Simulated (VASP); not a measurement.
# Lu3Hf (Pm-3m) in VASP: a series of runs

Runs on Lu3Hf. Level: PBEsol. Tasks: single point, relaxation of volume and atoms at fixed shape.

Everything below comes from runs of VASP 6.6.1. Logs are shortened: lines on timing, memory, paths and dates and some standing lists are left out, and cuts for length are marked.

## Step 1: The cell of the first run

The structure is cubic, space group Pm-3m (No. 221). The conventional cell has a = 4.649 Å, b = 4.649 Å, c = 4.649 Å, α = 90.00°, β = 90.00°, γ = 90.00°. Within 4.3 Å of Lu (site symmetry 4/mmm) lie 8 Lu at 3.29 Å and 4 Hf at 3.29 Å. Within 4.3 Å of Hf (site symmetry m-3m) lie 12 Lu at 3.29 Å.

## Step 2: Single point, PBEsol

INCAR reads:

```
ALGO     = Normal         # electronic algorithm
EDIFF    = 1E-6           # SCF threshold, eV
ENCUT    = 520            # plane-wave cutoff, eV
GGA      = PS             # functional
ISIF     = 2              # what is computed and relaxed
ISMEAR   = 1              # smearing method
LASPH    = T              # aspherical terms in the spheres
LCHARG   = F              # write CHGCAR
LREAL    = F              # projectors in reciprocal space
LWAVE    = F              # write WAVECAR
NBANDS   = 50             # bands
NELM     = 100            # most SCF steps
PREC     = Accurate       # precision mode
SIGMA    = 0.1            # smearing width, eV
```

KPOINTS reads:

```
k-points
0
Gamma
  4 4 4
```

POSCAR reads:

```
Lu3Hf
1.0
    4.6494454598      0.0000000000      0.0000000000
    0.0000000000      4.6494454598      0.0000000000
    0.0000000000      0.0000000000      4.6494454598
Lu Hf
3 1
Direct
    0.0000000000      0.0000000000      0.0000000000
    0.0000000000      0.5000000000      0.5000000000
    0.5000000000      0.0000000000      0.5000000000
    0.5000000000      0.5000000000      0.0000000000
```

Potentials or basis: VASP PAW PBE potentials, release 64 (Lu, Hf_pv).

Launch:

```sh
$ cat potpaw_PBE.64/Lu/POTCAR potpaw_PBE.64/Hf_pv/POTCAR > POTCAR
$ mpirun -np 1 vasp_std > vasp.out
```

OUTCAR:

```text
EDIFF = 1E-6
   ENCUT = 520
   GGA = PS
   ISIF = 2
   ISMEAR = 1
   LASPH = T
   LREAL = F
   NELM = 100
   PREC = Accurate

 ion  position               nearest neighbor table
   1  0.000  0.000  0.000-   2 3.29   3 3.29   4 3.29   2 3.29   3 3.29   2 3.29   4 3.29   2 3.29
                             3 3.29   4 3.29   3 3.29   4 3.29
   2  0.000  0.500  0.500-   1 3.29   3 3.29   4 3.29   1 3.29   4 3.29   1 3.29   3 3.29   1 3.29
                             3 3.29   4 3.29   4 3.29   3 3.29
   3  0.500  0.000  0.500-   1 3.29   2 3.29   4 3.29   1 3.29   4 3.29   2 3.29   4 3.29   4 3.29
                             1 3.29   2 3.29   1 3.29   2 3.29
   4  0.500  0.500  0.000-   1 3.29   2 3.29   3 3.29   2 3.29   3 3.29   1 3.29   3 3.29   3 3.29
                             1 3.29   2 3.29   2 3.29   1 3.29

  LATTYP: Found a simple cubic cell.
 ALAT       =     4.6494454598

  Lattice vectors:

 A1 = (   4.6494454598,   0.0000000000,   0.0000000000)
 A2 = (   0.0000000000,   4.6494454598,   0.0000000000)
 A3 = (   0.0000000000,   0.0000000000,   4.6494454598)

Analysis of symmetry for initial positions (statically):
=====================================================================
 Subroutine PRICEL returns:
 Original cell was already a primitive cell.

 Routine SETGRP: Setting up the symmetry group for a
 simple cubic supercell.

 Subroutine GETGRP returns: Found 48 space group operations
 (whereof 16 operations were pure point group operations)
 out of a pool of 48 trial point group operations.

The static configuration has the point symmetry D_4h.
 The point group associated with its full space group is O_h .

Analysis of symmetry for dynamics (positions and initial velocities):
=====================================================================
 Subroutine PRICEL returns:
 Original cell was already a primitive cell.

 Routine SETGRP: Setting up the symmetry group for a
 simple cubic supercell.

 Subroutine GETGRP returns: Found 48 space group operations
 (whereof 16 operations were pure point group operations)
 out of a pool of 48 trial point group operations.

The dynamic configuration has the point symmetry D_4h.
 The point group associated with its full space group is O_h .

 Subroutine INISYM returns: Found 48 space group operations
 (whereof 16 operations are pure point group operations),
 and found     1 'primitive' translations

[... 82 lines left out ...]
   NELM   =    100;   NELMIN=  2; NELMDL= -5     # of ELM steps
   EDIFF  = 0.1E-05   stopping-criterion for ELM
   LREAL  =      F    real-space projection
   EDIFFG = 0.1E-04   stopping-criterion for IOM
   NSW    =      0    number of steps for IOM
   IBRION =     -1    ionic relax: 0-MD 1-quasi-New 2-CG
   NFREE  =      0    steps in history (QN), initial steepest desc. (CG)
   ISIF   =      2    stress and relaxation
   ISYM   =      2    0-nonsym 1-usesym 2-fastsym
   POTIM  = 0.5000    time-step for ionic-motion
   TEBEG  =    0.0;   TEEND  =   0.0 temperature during run
   PSTRESS=    0.0 pullay stress
   NELECT =      85.0000    total number of electrons
   NUPDOWN=      -1.0000    fix difference up-down
   EMIN   =  10.00;   EMAX   =-10.00  energy-range for DOS
   EFERMI =   0.00;   METHOD = LEGACY
   ISMEAR =     1;   SIGMA  =   0.10  broadening in eV -4-tet -1-fermi 0-gaus
   EFERMI_NEDOS =   21; number of points for ismear=-14 and -15
   IALGO  =     38    algorithm
   IMIX   =      4    mixing-type and parameters
     AMIX     =   0.40;   BMIX     =  1.00
     AMIX_MAG =   1.60;   BMIX_MAG =  1.00
  volume/ion in A,a.u.               =      25.13       169.57
  Fermi-wavevector in a.u.,A,eV,Ry     =   1.548151  2.925581 32.610056  2.396771
  Thomas-Fermi vector in A             =   2.653142
   LORBIT       =      0    0 simple, 1 ext, 2 COOP (PROOUT), +10 PAW based schemes
   GGA     = PS    functional components
   LHFCALC =     F    Hartree Fock is set to
   AEXX    =    0.0000 exact exchange contribution
   IVDW    =     0    specifies the selected vdW correction
   LEPSILON=     F    determine dielectric tensor
   LRPA    =     F    only Hartree local field effects (RPA)
 non-spin polarized calculation
 Methfessel and Paxton  Order N= 1 SIGMA  =   0.10
  energy-cutoff  :      520.00
  volume of cell :      100.51
 maximum number of plane-waves:      2730
 NGX is ok and might be reduce to    36
   NGX = 17   NGY = 17   NGZ = 17

 number of electron      85.0000022 magnetization

 Free energy of the ion-electron system (eV)
  ---------------------------------------------------
  ext. energy  EPLUGINS =         0.00000000
  ---------------------------------------------------
  free energy    TOTEN  =       -24.87972530 eV

  energy without entropy =      -24.87186105  energy(sigma->0) =      -24.87710389

 E-fermi :   3.0625     XC(G=0): -11.3508

 val. band max:        3.0601920942   @ k =   0.5000   0.2500   0.2500
 cond. band min:       3.0705834395   @ k =   0.5000   0.2500   0.0000
 fundamental gap:      0.0103913453
 Fermi energy:         3.0624699206

 k-point     1 :       0.0000    0.0000    0.0000
  band No.  band energies     occupation
      1     -52.8712      2.00000
      2     -52.8129      2.00000
      3     -52.8129      2.00000
      4     -27.5180      2.00000
      5     -27.5180      2.00000
      6     -27.5180      2.00000
[... 519 lines left out ...]
     49       4.7814     -0.00000
     50       5.1938      0.00000

------------------------ aborting loop because EDIFF is reached ----------------------------------------

  FORCE on cell =-STRESS in cart. coord.  units (eV):
  Direction    XX          YY          ZZ          XY          YZ          ZX
  --------------------------------------------------------------------------------------
  -------------------------------------------------------------------------------------
  Total        0.0303847      0.0303847      0.0303847      0.0000000      0.0000000     -0.0000000
  in kB        0.4843533      0.4843533      0.4843533      0.0000000      0.0000000     -0.0000000
  external PRESSURE =       0.4843533 kB  Pullay stress =       0.0000000 kB

 VOLUME and BASIS-vectors are now :
 -----------------------------------------------------------------------------
  energy-cutoff  :      520.00
  volume of cell :      100.51
      direct lattice vectors                 reciprocal lattice vectors
     4.649445460  0.000000000  0.000000000     0.215079413  0.000000000  0.000000000
     0.000000000  4.649445460  0.000000000     0.000000000  0.215079413  0.000000000
     0.000000000  0.000000000  4.649445460     0.000000000  0.000000000  0.215079413

 POSITION                                       TOTAL-FORCE (eV/Angst)
 -----------------------------------------------------------------------------------
      0.00000      0.00000      0.00000         0.000000      0.000000      0.000000
      0.00000      2.32472      2.32472         0.000000      0.000000      0.000000
      2.32472      0.00000      2.32472         0.000000      0.000000      0.000000
      2.32472      2.32472      0.00000         0.000000      0.000000      0.000000
 -----------------------------------------------------------------------------------
    total drift:                                0.000000      0.000000      0.000000

  FREE ENERGIE OF THE ION-ELECTRON SYSTEM (eV)
  ---------------------------------------------------
  free  energy   TOTEN  =       -24.8797253036 eV

  energy  without entropy=      -24.8718610487  energy(sigma->0) =      -24.87710389
```

stdout:

```text
POSCAR found type information on POSCAR LuHf
 POSCAR found :  2 types and       4 ions
 scaLAPACK will be used
 -----------------------------------------------------------------------------
|                                                                             |
|                                                                             |
|     You enforced a specific xc type in the INCAR file but a different       |
|     I HOPE YOU KNOW WHAT YOU ARE DOING!                                     |
|                                                                             |
 -----------------------------------------------------------------------------

 LDA part: xc-table for (Slater+PW92), standard interpolation
 POSCAR, INCAR and KPOINTS ok, starting setup
 FFT: planning ... GRIDC
 FFT: planning ... GRID_SOFT
 FFT: planning ... GRID
 WAVECAR not read
 entering main loop
```

It took 37 s on 1 thread of AMD EPYC 9R45 (Zen 5), shared host; peak memory 0.2 GiB.

Results:

```
Free energy            : -24.8797 eV
Pressure               : 0.0 GPa
Band gap on the k mesh : zero (an odd number of electrons rules out a gap without spin polarisation)
```

Caveat: the PAW data sets were made with another functional, which shifts forces and pressure a little; spin-orbit coupling is left out, which moves the levels of the heavy elements.

## Step 3: Relaxation of volume and atoms at fixed shape, PBEsol

This run uses another cell than the first one, of 27.52 Å³/atom.

INCAR reads:

```
SYSTEM = Lu3Hf
ALGO = Normal
EDIFF = 1E-6
EDIFFG = -0.03
ENCUT = 600
GGA = PS
IBRION = 2
ISIF = 8
ISMEAR = 1
LASPH = .True.
LCHARG = .False.
LREAL = .False.
LWAVE = .False.
NELM = 80
NSW = 80
PREC = Accurate
SIGMA = 0.1
```

KPOINTS reads:

```
k-points
0
Gamma
  4 4 4
  0 0 0
```

POSCAR reads:

```
Lu3Hf
1.0
    4.7925000000      0.0000000000      0.0000000000
    0.0000000000      4.7925000000      0.0000000000
    0.0000000000      0.0000000000      4.7925000000
Lu Hf
3 1
Direct
    0.0000000000      0.0000000000      0.0000000000
    0.0000000000      0.5000000000      0.5000000000
    0.5000000000      0.0000000000      0.5000000000
    0.5000000000      0.5000000000      0.0000000000
```

Potentials or basis: VASP PAW PBE potentials, release 64 (Lu, Hf_pv).

Launch:

```sh
$ cat potpaw_PBE.64/Lu/POTCAR potpaw_PBE.64/Hf_pv/POTCAR > POTCAR
$ mpirun -np 1 vasp_std > vasp.out
```

OUTCAR:

```text
SYSTEM = Lu3Hf
   EDIFF = 1E-6
   EDIFFG = -0.03
   ENCUT = 600
   GGA = PS
   IBRION = 2
   ISIF = 8
   ISMEAR = 1
   LASPH = .True.
   LREAL = .False.
   NELM = 80
   NSW = 80
   PREC = Accurate

 ion  position               nearest neighbor table
   1  0.000  0.000  0.000-   2 3.39   3 3.39   4 3.39   2 3.39   3 3.39   2 3.39   4 3.39   2 3.39
                             3 3.39   4 3.39   3 3.39   4 3.39
   2  0.000  0.500  0.500-   1 3.39   3 3.39   4 3.39   1 3.39   4 3.39   1 3.39   3 3.39   1 3.39
                             3 3.39   4 3.39   4 3.39   3 3.39
   3  0.500  0.000  0.500-   1 3.39   2 3.39   4 3.39   1 3.39   4 3.39   2 3.39   4 3.39   4 3.39
                             1 3.39   2 3.39   1 3.39   2 3.39
   4  0.500  0.500  0.000-   1 3.39   2 3.39   3 3.39   2 3.39   3 3.39   1 3.39   3 3.39   3 3.39
                             1 3.39   2 3.39   2 3.39   1 3.39

  LATTYP: Found a simple cubic cell.
 ALAT       =     4.7925000000

  Lattice vectors:

 A1 = (   4.7925000000,   0.0000000000,   0.0000000000)
[... 176 lines left out ...]
 fundamental gap:      0.0401002122
 Fermi energy:         2.6317603175

 k-point     1 :       0.0000    0.0000    0.0000
  band No.  band energies     occupation
      1     -53.4760      2.00000
      2     -53.4376      2.00000
      3     -53.4376      2.00000
      4     -28.1610      2.00000
      5     -28.1610      2.00000
      6     -28.1610      2.00000
[... 604 lines left out ...]
--------------------------------------- Ionic step        3  -------------------------------------------

 number of electron      85.0000010 magnetization

 Free energy of the ion-electron system (eV)
  ---------------------------------------------------
  ext. energy  EPLUGINS =         0.00000000
  ---------------------------------------------------
  free energy    TOTEN  =       -24.88328030 eV

  energy without entropy =      -24.87546969  energy(sigma->0) =      -24.88067676

 E-fermi :   3.0520     XC(G=0): -11.3401

 val. band max:        3.0499418073   @ k =   0.5000   0.2500   0.2500
 cond. band min:       3.0601547189   @ k =   0.5000   0.2500   0.0000
 fundamental gap:      0.0102129116
 Fermi energy:         3.0520345241

 k-point     1 :       0.0000    0.0000    0.0000
  band No.  band energies     occupation
      1     -52.8854      2.00000
      2     -52.8277      2.00000
      3     -52.8277      2.00000
      4     -27.5322      2.00000
      5     -27.5322      2.00000
      6     -27.5322      2.00000
[... 560 lines left out ...]
  FREE ENERGIE OF THE ION-ELECTRON SYSTEM (eV)
  ---------------------------------------------------
  free  energy   TOTEN  =       -24.8832802987 eV

  energy  without entropy=      -24.8754696881  energy(sigma->0) =      -24.88067676

 reached required accuracy - stopping structural energy minimisation
```

CONTCAR:

```text
Lu3Hf
   1.00000000000000
     4.6527500422116486    0.0000000000000000    0.0000000000000000
     0.0000000000000000    4.6527500422116486    0.0000000000000000
     0.0000000000000000    0.0000000000000000    4.6527500422116486
  Lu              Hf
     3     1
Direct
     0.0000000000000000    0.0000000000000000    0.0000000000000000
     0.0000000000000000    0.5000000000000000    0.5000000000000000
     0.5000000000000000    0.0000000000000000    0.5000000000000000
     0.5000000000000000    0.5000000000000000    0.0000000000000000

  0.00000000E+00  0.00000000E+00  0.00000000E+00
  0.00000000E+00  0.00000000E+00  0.00000000E+00
  0.00000000E+00  0.00000000E+00  0.00000000E+00
  0.00000000E+00  0.00000000E+00  0.00000000E+00
```

It took 2.7 min on 1 thread of AMD EPYC 9R45 (Zen 5), shared host; peak memory 0.25 GiB.

What came out:

| Item | Value |
| --- | --- |
| Free energy | -24.8833 eV |
| Relaxed volume | 25.18 Å³/atom |
| Relaxed cell | a = 4.653 Å, b = 4.653 Å, c = 4.653 Å, α = 90.00°, β = 90.00°, γ = 90.00° |
| Space group after relaxing (to 0.1 Å) | Pm-3m (No. 221) |
| Energy gained by relaxing | 35.7 meV/atom |
| Ionic steps | 3 |
| Pressure after relaxing | 0.1 GPa |
| Band gap on the k mesh | zero (an odd number of electrons rules out a gap without spin polarisation) |

Step by step:
| step | energy change (eV) | largest force (eV/Å) | pressure (GPa) | volume (Å³) |
| --- | --- | --- | --- | --- |
| 1 | 0.0000 | 0.0000 | -4.55 | 110.07 |
| 2 | -0.1279 | 0.0000 | 1.67 | 98.09 |
| 3 | -0.1427 | 0.0000 | 0.13 | 100.72 |

Final structure:
```yaml
crystal:
  lattice:
    - [4.65275, 0.00000, 0.00000]
    - [0.00000, 4.65275, 0.00000]
    - [0.00000, 0.00000, 4.65275]
  atoms:
    - { symbol: Lu, position: [0.00000, 0.00000, 0.00000] }
    - { symbol: Lu, position: [0.00000, 0.50000, 0.50000] }
    - { symbol: Lu, position: [0.50000, 0.00000, 0.50000] }
    - { symbol: Hf, position: [0.50000, 0.50000, 0.00000] }
```

Caveat: the PAW data sets were made with another functional, which shifts forces and pressure a little; spin-orbit coupling is left out, which moves the levels of the heavy elements.
